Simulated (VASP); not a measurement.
Method: r2SCAN meta-GGA, VASP's PBE PAW potentials (set 64) (plane waves; VASP 6.6.1).

VASP input:

INCAR:
```
ALGO=Normal
DIPOL=0.5 0.5 0.5
EDIFF=1E-5
EDIFFG=-0.03
ENCUT=400
IBRION=2
IDIPOL=3
ISIF=2
ISMEAR=1
LASPH=.True.
LCHARG=.False.
LDIPOL=.True.
LMAXMIX=4
LMIXTAU=.True.
LREAL=.False.
LWAVE=.True.
METAGGA=R2SCAN
NELM=100
NELMIN=4
NSW=50
PREC=Normal
SIGMA=0.1
SYSTEM=Sr(111) slab
```

### POSCAR
```
Sr(111) slab
1
    4.3091749715     0.0000000000     0.0000000000
   -2.1545879869     3.7318547840    -0.0000000000
   -0.0000000000    -0.0000000000    25.5900519598
Sr
3
Direct
  0.3333330000   0.6666670000   0.3625080000
  0.0000000000   0.0000000000   0.5000000000
  0.6666670000   0.3333330000   0.6374920000
```

**KPOINTS**
```
Automatic
0
gamma
  8 8 1
0 0 0
```

POTCAR, in this order: Sr_sv (PBE.64 set). Program: vasp_std.

### Question
Predict the energy per atom (σ→0), band gap (on the k-mesh).

### Answer

energy per atom (σ→0): -14.909 eV/atom
band gap (on the k-mesh): none (metal, semimetal or under 0.01 eV)

OSZICAR:
```
...
DAV:  59    -0.447284502611E+02   -0.10664E-02   -0.13167E-05   211   0.419E-02    0.266E-01
DAV:  60    -0.447281763095E+02    0.27395E-03   -0.25145E-06   208   0.179E-02    0.267E-01
DAV:  61    -0.447268900097E+02    0.12863E-02   -0.16117E-04   493   0.879E-02    0.278E-01
DAV:  62    -0.447269632513E+02   -0.73242E-04   -0.12721E-05   393   0.141E-02    0.275E-01
DAV:  63    -0.447230021322E+02    0.39611E-02   -0.44236E-04   380   0.228E-01    0.274E-01
DAV:  64    -0.447250576120E+02   -0.20555E-02   -0.59130E-05   380   0.860E-02    0.275E-01
DAV:  65    -0.447250560948E+02    0.15172E-05   -0.36100E-07   190   0.595E-03
   1 F= -.44725056E+02 E0= -.44726291E+02  d E =-.447251E+02
```

The cell is a thin slab with vacuum, built from Sr (fcc): (111) face.
